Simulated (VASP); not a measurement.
Calculation: PBE GGA, VASP's PBE PAW potentials (set 64) (plane waves; VASP 6.6.1).

Input for VASP

File POSCAR:
```
C32Si33
1.0
  8.7583314355   0.0000000000   0.0000000000
  0.0000000000   8.7583314355   0.0000000000
  0.0000000000   0.0000000000   8.7583314355
Si C
33 32
direct
  0.5000000000   0.0000000000   0.0000000000
  0.7500000000   0.2500000000   0.0000000000
  0.7500000000   0.0000000000   0.2500000000
  0.0000000000   0.0000000000   0.0000000000
  0.2500000000   0.2500000000   0.0000000000
  0.5000000000   0.5000000000   0.0000000000
  0.7500000000   0.7500000000   0.0000000000
  0.2500000000   0.0000000000   0.2500000000
  0.4972140000   0.2450620000   0.2548990000
  0.7500000000   0.5000000000   0.2500000000
  0.5000000000   0.0000000000   0.5000000000
  0.7500000000   0.2500000000   0.5000000000
  0.7500000000   0.0000000000   0.7500000000
  0.0000000000   0.5000000000   0.0000000000
  0.2500000000   0.7500000000   0.0000000000
  0.0000000000   0.2500000000   0.2500000000
  0.2464360000   0.5025720000   0.2513470000
  0.5000000000   0.7500000000   0.2500000000
  0.0000000000   0.0000000000   0.5000000000
  0.2545540000   0.2490840000   0.5005970000
  0.4993910000   0.4968400000   0.5044230000
  0.7500000000   0.7500000000   0.5000000000
  0.2500000000   0.0000000000   0.7500000000
  0.5000000000   0.2500000000   0.7500000000
  0.7500000000   0.5000000000   0.7500000000
  0.0000000000   0.7500000000   0.2500000000
  0.0000000000   0.5000000000   0.5000000000
  0.2500000000   0.7500000000   0.5000000000
  0.0000000000   0.2500000000   0.7500000000
  0.2500000000   0.5000000000   0.7500000000
  0.5000000000   0.7500000000   0.7500000000
  0.0000000000   0.7500000000   0.7500000000
  0.3764040000   0.3781790000   0.3755010000
  0.6250000000   0.1250000000   0.1250000000
  0.8750000000   0.3750000000   0.1250000000
  0.8750000000   0.1250000000   0.3750000000
  0.1250000000   0.1250000000   0.1250000000
  0.3737120000   0.3731130000   0.1251520000
  0.6250000000   0.6250000000   0.1250000000
  0.8750000000   0.8750000000   0.1250000000
  0.3701360000   0.1196330000   0.3710140000
  0.6255350000   0.3803590000   0.3795560000
  0.8750000000   0.6250000000   0.3750000000
  0.6250000000   0.1250000000   0.6250000000
  0.8750000000   0.3750000000   0.6250000000
  0.8750000000   0.1250000000   0.8750000000
  0.1250000000   0.6250000000   0.1250000000
  0.3750000000   0.8750000000   0.1250000000
  0.1263490000   0.3723100000   0.3770040000
  0.3762130000   0.6271890000   0.3754630000
  0.6250000000   0.8750000000   0.3750000000
  0.1250000000   0.1250000000   0.6250000000
  0.3763920000   0.3803710000   0.6268990000
  0.6250000000   0.6250000000   0.6250000000
  0.8750000000   0.8750000000   0.6250000000
  0.3750000000   0.1250000000   0.8750000000
  0.6250000000   0.3750000000   0.8750000000
  0.8750000000   0.6250000000   0.8750000000
  0.1250000000   0.8750000000   0.3750000000
  0.1250000000   0.6250000000   0.6250000000
  0.3750000000   0.8750000000   0.6250000000
  0.1250000000   0.3750000000   0.8750000000
  0.3750000000   0.6250000000   0.8750000000
  0.6250000000   0.8750000000   0.8750000000
  0.1250000000   0.8750000000   0.8750000000
```

### KPOINTS
```
Automatic mesh
0
Gamma
1 1 1
0 0 0
```

INCAR:
```
SYSTEM = C32Si33
PREC = Normal
ENCUT = 400
EDIFF = 1E-5
NELM = 100
ALGO = Fast
LREAL = Auto
LASPH = .TRUE.
ISMEAR = 0
SIGMA = 0.05
GGA = PE
LWAVE = .FALSE.
LCHARG = .FALSE.
NELMIN = 4
ISYM = 0
NELECT = 262.0
IBRION = 2
ISIF = 2
NSW = 60
EDIFFG = -0.03
```

POTCAR, in this order: Si C (PBE.64 set). Program: vasp_gam.

What VASP printed:

### OSZICAR
```
...
DAV:   1    -0.456393730345E+03   -0.80951E-01   -0.33345E+01   328   0.147E+01    0.200E+00
RMM:   2    -0.456448693340E+03   -0.54963E-01   -0.96118E-01   328   0.240E+00    0.963E-01
RMM:   3    -0.456449655713E+03   -0.96237E-03   -0.15708E-01   335   0.935E-01    0.632E-01
RMM:   4    -0.456448575856E+03    0.10799E-02   -0.29331E-02   330   0.394E-01    0.236E-01
RMM:   5    -0.456449050365E+03   -0.47451E-03   -0.55787E-03   345   0.172E-01    0.112E-01
RMM:   6    -0.456449115336E+03   -0.64970E-04   -0.13172E-03   338   0.798E-02    0.206E-02
RMM:   7    -0.456449119968E+03   -0.46328E-05   -0.24567E-04   330   0.373E-02    0.203E-02
RMM:   8    -0.456449126425E+03   -0.64571E-05   -0.72760E-05   287   0.190E-02
   7 F= -.45644913E+03 E0= -.45644913E+03  d E =-.136341E+00
       N       E                     dE             d eps       ncg     rms          rms(c)
DAV:   1    -0.456527860141E+03   -0.78740E-01   -0.49761E+00   336   0.571E+00    0.776E-01
RMM:   2    -0.456535674009E+03   -0.78139E-02   -0.14035E-01   328   0.924E-01    0.370E-01
RMM:   3    -0.456535715140E+03   -0.41130E-04   -0.23201E-02   334   0.359E-01    0.209E-01
RMM:   4    -0.456535614789E+03    0.10035E-03   -0.44497E-03   331   0.152E-01    0.721E-02
RMM:   5    -0.456535678032E+03   -0.63243E-04   -0.77987E-04   344   0.650E-02    0.371E-02
RMM:   6    -0.456535686296E+03   -0.82639E-05   -0.17427E-04   337   0.298E-02    0.774E-03
RMM:   7    -0.456535687728E+03   -0.14317E-05   -0.34031E-05   235   0.138E-02
   8 F= -.45653569E+03 E0= -.45653569E+03  d E =-.222903E+00
       N       E                     dE             d eps       ncg     rms          rms(c)
DAV:   1    -0.456562375882E+03   -0.26690E-01   -0.20578E+00   336   0.371E+00    0.504E-01
RMM:   2    -0.456568565406E+03   -0.61895E-02   -0.97068E-02   328   0.766E-01    0.276E-01
RMM:   3    -0.456568605413E+03   -0.40007E-04   -0.13525E-02   333   0.288E-01    0.165E-01
RMM:   4    -0.456568428489E+03    0.17692E-03   -0.32126E-03   328   0.130E-01    0.478E-02
RMM:   5    -0.456568456875E+03   -0.28386E-04   -0.47915E-04   337   0.544E-02    0.302E-02
RMM:   6    -0.456568466785E+03   -0.99102E-05   -0.19261E-04   334   0.282E-02    0.110E-02
RMM:   7    -0.456568463139E+03    0.36459E-05   -0.39443E-05   243   0.140E-02
   9 F= -.45656846E+03 E0= -.45656846E+03  d E =-.327754E-01
       N       E                     dE             d eps       ncg     rms          rms(c)
DAV:   1    -0.456571184271E+03   -0.27175E-02   -0.10421E-01   352   0.836E-01    0.114E-01
RMM:   2    -0.456571498256E+03   -0.31398E-03   -0.48741E-03   328   0.172E-01    0.629E-02
RMM:   3    -0.456571493298E+03    0.49583E-05   -0.66282E-04   333   0.641E-02    0.367E-02
RMM:   4    -0.456571484286E+03    0.90114E-05   -0.16244E-04   328   0.290E-02    0.108E-02
RMM:   5    -0.456571485497E+03   -0.12108E-05   -0.22850E-05   209   0.120E-02
  10 F= -.45657149E+03 E0= -.45657149E+03  d E =-.357978E-01
       N       E                     dE             d eps       ncg     rms          rms(c)
DAV:   1    -0.456577850013E+03   -0.63657E-02   -0.79025E-01   336   0.230E+00    0.290E-01
RMM:   2    -0.456578906861E+03   -0.10568E-02   -0.22783E-02   328   0.378E-01    0.137E-01
RMM:   3    -0.456578741711E+03    0.16515E-03   -0.33616E-03   331   0.139E-01    0.698E-02
RMM:   4    -0.456578719109E+03    0.22602E-04   -0.70490E-04   333   0.582E-02    0.257E-02
RMM:   5    -0.456578723541E+03   -0.44315E-05   -0.98269E-05   319   0.239E-02
  11 F= -.45657872E+03 E0= -.45657872E+03  d E =-.723804E-02
       N       E                     dE             d eps       ncg     rms          rms(c)
DAV:   1    -0.456578816955E+03   -0.97846E-04   -0.89076E-03   384   0.245E-01    0.302E-02
RMM:   2    -0.456578827567E+03   -0.10612E-04   -0.23565E-04   327   0.386E-02    0.148E-02
RMM:   3    -0.456578824690E+03    0.28768E-05   -0.31135E-05   219   0.136E-02    0.732E-03
RMM:   4    -0.456578824109E+03    0.58164E-06   -0.57388E-06   197   0.538E-03
  12 F= -.45657882E+03 E0= -.45657882E+03  d E =-.733861E-02
       N       E                     dE             d eps       ncg     rms          rms(c)
DAV:   1    -0.456581668887E+03   -0.28442E-02   -0.44952E-01   336   0.176E+00    0.190E-01
RMM:   2    -0.456581848021E+03   -0.17913E-03   -0.80633E-03   328   0.224E-01    0.808E-02
RMM:   3    -0.456581789225E+03    0.58795E-04   -0.14121E-03   329   0.872E-02    0.393E-02
RMM:   4    -0.456581791824E+03   -0.25991E-05   -0.25213E-04   333   0.358E-02    0.186E-02
RMM:   5    -0.456581794026E+03   -0.22015E-05   -0.44807E-05   248   0.153E-02
  13 F= -.45658179E+03 E0= -.45658179E+03  d E =-.296992E-02
       N       E                     dE             d eps       ncg     rms          rms(c)
DAV:   1    -0.456581795271E+03   -0.34464E-05   -0.35664E-05   304   0.149E-02    0.320E-03
RMM:   2    -0.456581795439E+03   -0.16833E-06   -0.24426E-06   186   0.416E-03    0.202E-03
RMM:   3    -0.456581795443E+03   -0.42419E-08   -0.24238E-07    92   0.173E-03    0.956E-04
RMM:   4    -0.456581795422E+03    0.20897E-07   -0.21244E-08    60   0.139E-03
  14 F= -.45658180E+03 E0= -.45658180E+03  d E =-.297131E-02
       N       E                     dE             d eps       ncg     rms          rms(c)
DAV:   1    -0.456582672859E+03   -0.87742E-03   -0.10727E-01   344   0.856E-01    0.970E-02
RMM:   2    -0.456582751747E+03   -0.78887E-04   -0.21360E-03   328   0.114E-01    0.391E-02
RMM:   3    -0.456582746658E+03    0.50889E-05   -0.36295E-04   332   0.442E-02    0.189E-02
RMM:   4    -0.456582746353E+03    0.30443E-06   -0.66035E-05   295   0.182E-02
  15 F= -.45658275E+03 E0= -.45658275E+03  d E =-.950931E-03
       N       E                     dE             d eps       ncg     rms          rms(c)
DAV:   1    -0.456582770116E+03   -0.23458E-04   -0.37921E-03   368   0.161E-01    0.184E-02
RMM:   2    -0.456582773731E+03   -0.36155E-05   -0.84608E-05   308   0.226E-02    0.818E-03
RMM:   3    -0.456582773834E+03   -0.10258E-06   -0.14789E-05   203   0.885E-03    0.479E-03
RMM:   4    -0.456582773739E+03    0.95457E-07   -0.27196E-06   190   0.362E-03
  16 F= -.45658277E+03 E0= -.45658277E+03  d E =-.978316E-03
       N       E                     dE             d eps       ncg     rms          rms(c)
DAV:   1    -0.456583105559E+03   -0.33172E-03   -0.41273E-02   336   0.539E-01    0.583E-02
RMM:   2    -0.456583142011E+03   -0.36452E-04   -0.84272E-04   328   0.711E-02    0.271E-02
RMM:   3    -0.456583140443E+03    0.15686E-05   -0.15462E-04   334   0.285E-02    0.138E-02
RMM:   4    -0.456583140623E+03   -0.18073E-06   -0.28131E-05   218   0.120E-02
  17 F= -.45658314E+03 E0= -.45658314E+03  d E =-.366885E-03
       N       E                     dE             d eps       ncg     rms          rms(c)
DAV:   1    -0.456583141171E+03   -0.72852E-06   -0.26205E-05   280   0.135E-02    0.266E-03
RMM:   2    -0.456583141212E+03   -0.40844E-07   -0.13482E-06   173   0.321E-03    0.157E-03
RMM:   3    -0.456583141182E+03    0.30199E-07   -0.82171E-08    57   0.135E-03    0.404E-04
RMM:   4    -0.456583141178E+03    0.39945E-08   -0.19080E-08    38   0.129E-03
  18 F= -.45658314E+03 E0= -.45658314E+03  d E =-.367439E-03
       N       E                     dE             d eps       ncg     rms          rms(c)
DAV:   1    -0.456583371851E+03   -0.23067E-03   -0.28987E-02   336   0.453E-01    0.457E-02
RMM:   2    -0.456583396365E+03   -0.24514E-04   -0.51802E-04   328   0.564E-02    0.202E-02
RMM:   3    -0.456583397178E+03   -0.81262E-06   -0.96545E-05   330   0.225E-02    0.107E-02
RMM:   4    -0.456583397632E+03   -0.45441E-06   -0.17462E-05   201   0.952E-03
  19 F= -.45658340E+03 E0= -.45658340E+03  d E =-.256454E-03
```

### OUTCAR
```
------------------------ aborting loop because EDIFF is reached ----------------------------------------
  FORCE on cell =-STRESS in cart. coord.  units (eV):
  Direction    XX          YY          ZZ          XY          YZ          ZX
  --------------------------------------------------------------------------------------
  Total       26.0525810     26.1159235     26.0709873     -0.8247205      0.1844393      1.3005673
  in kB       62.1294073     62.2804644     62.1733020     -1.9667685      0.4398453      3.1015536
  external PRESSURE =      62.1943912 kB  Pullay stress =       0.0000000 kB
  volume of cell :      671.84
      direct lattice vectors                 reciprocal lattice vectors
     8.758331436  0.000000000  0.000000000     0.114176999  0.000000000  0.000000000
     0.000000000  8.758331436  0.000000000     0.000000000  0.114176999  0.000000000
     0.000000000  0.000000000  8.758331436     0.000000000  0.000000000  0.114176999
  FREE ENERGIE OF THE ION-ELECTRON SYSTEM (eV)
  ---------------------------------------------------
  free  energy   TOTEN  =      -456.5833976320 eV

  energy  without entropy=     -456.5833976320  energy(sigma->0) =     -456.58339763

 reached required accuracy - stopping structural energy minimisation
```
(Selected blocks of OUTCAR.)

**CONTCAR**
```
C32Si33
   1.00000000000000
     8.7583314355000006    0.0000000000000000    0.0000000000000000
     0.0000000000000000    8.7583314355000006    0.0000000000000000
     0.0000000000000000    0.0000000000000000    8.7583314355000006
  Si              C
    33    32
Direct
     0.4999427605797894    0.9966971589891480    0.9971524882105339
     0.7532525596817737    0.2498817753059964    0.9971168656603998
     0.7530919665029655    0.9967608926776336    0.2502554878659739
     0.9998864631219110    0.0000368887189254    0.0000244080627030
     0.2478197743282474    0.2478566191339809    0.0010466541753935
     0.5018385819210898    0.5018173599455300    0.0010160099572863
     0.7498740231927192    0.7500687245587948    0.0001664744567689
     0.2479590286440502    0.9995975813365702    0.2483136677707369
     0.5180969819806359    0.2281531495127908    0.2337052585555760
     0.7495460287216608    0.5017627057966942    0.2484322574509824
     0.5020539075634212    0.9995233885872109    0.5023999926170675
     0.7495634364079112    0.2478084219407531    0.5024755136944510
     0.7501457700051628    0.9999630373327144    0.7502657555289319
     0.9961092258486717    0.5000081312722063    0.9965575403149349
     0.2498647857356655    0.7537007438855883    0.9964616557998491
     0.0002120647561360    0.2479294965858997    0.2482610514620264
     0.2267804892070583    0.5192149372658723    0.2299114951046697
     0.5018739420198850    0.7491125037486970    0.2483165579114706
     0.9973028288668715    0.9972593702256169    0.5002479578733214
     0.2344858355790065    0.2319534757644285    0.5172921080087648
     0.5198027594714001    0.5170258659317333    0.5226486668866586
     0.7534994556385479    0.7533133746095286    0.5002693754487462
     0.2499996339304017    0.9973037557334679    0.7529515957615999
     0.5020911142360989    0.2478536030582677    0.7504368872401683
     0.7533228162732064    0.4999593804314233    0.7537638170182366
     0.9960262015017620    0.7536249934184011    0.2501863837089741
     0.0001897027900600    0.5018835970744834    0.5022942112297579
     0.2478438282406860    0.7490907892629654    0.5023428022612366
     0.9973019025566702    0.2499095665554441    0.7530387816730590
     0.2480333002128134    0.5018370455603999    0.7503917843811031
     0.4999591207510980    0.7532405731316414    0.7538218300714822
     0.9999417393983553    0.7501880591882637    0.7501322637417319
     0.3761919904062344    0.3812176771833129    0.3713073797337856
     0.6352871750304616    0.1146741622334973    0.1148993884448363
     0.8748516744706260    0.3749904386230082    0.1257930794208484
     0.8749191788166739    0.1255363011844237    0.3752531897006465
     0.1244869581344305    0.1242874011179225    0.1249981251402373
     0.3746037590519841    0.3751380962146750    0.1318149111481406
     0.6254365369771810    0.6252574143891692    0.1249035268613812
     0.8746270014511288    0.8752389759695478    0.1243116603485093
     0.3751918643946339    0.1285381073309059    0.3752048583978603
     0.6192112518877786    0.3749452182660849    0.3755480706572760
     0.8748548491016130    0.6243947428714137    0.3752596563520727
     0.6252957877057648    0.1243390051890770    0.6257995165425615
     0.8749498116142191    0.3750029393533663    0.6248592339097042
     0.8751840681111591    0.1243846686990503    0.8750317185236585
     0.1130575425542425    0.6368853480062956    0.1133521860430829
     0.3749373587893550    0.8745078017396887    0.1256961344603296
     0.1301627917829382    0.3753397704787460    0.3748551115436466
     0.3747577874696436    0.6181274702209208    0.3751576006754226
     0.6245389228881962    0.8744467606032511    0.3752382488875132
     0.1160030342512555    0.1160299792006571    0.6342243397705529
     0.3753735342157288    0.3751576597070888    0.6210022029934762
     0.6359884119206218    0.6359983803813912    0.6362216481577944
     0.8753082870684815    0.8753042797644389    0.6258208537647144
     0.3749561676778042    0.1255256166578339    0.8756211009338120
     0.6245168199068399    0.3750099881992500    0.8757022884977966
     0.8747919949741250    0.6259732368122890    0.8750797656108625
     0.1253604884699395    0.8745078934264110    0.3752129324006288
     0.1245032985853277    0.6251757838648052    0.6258597965439878
     0.3749643515594207    0.8744591051061631    0.6248326139090689
     0.1254256795554619    0.3749950660192552    0.8755736880555485
     0.3749608153614302    0.6244467319430347    0.8756246890310335
     0.6257012891905114    0.8750735893560843    0.8753600405846141
     0.1242234869590596    0.8754654233458643    0.8747378430500127
```

At this cut-off the stress carries a Pulay error, which pulls relaxed volumes low. The cell is charged, with a uniform compensating background. The supercell is sampled at Γ alone, which is coarse: total energies, pressure and levels can be off, energies of defects by several tenths of an eV.

The cell is a supercell with a defect, built from SiC (zinc blende): Si_i, charge -2. The added electrons fill states of the host's conduction-band edge, so this is not a charge state bound to the interstitial. The run is not spin-polarised, so no state with unpaired spins was tried.
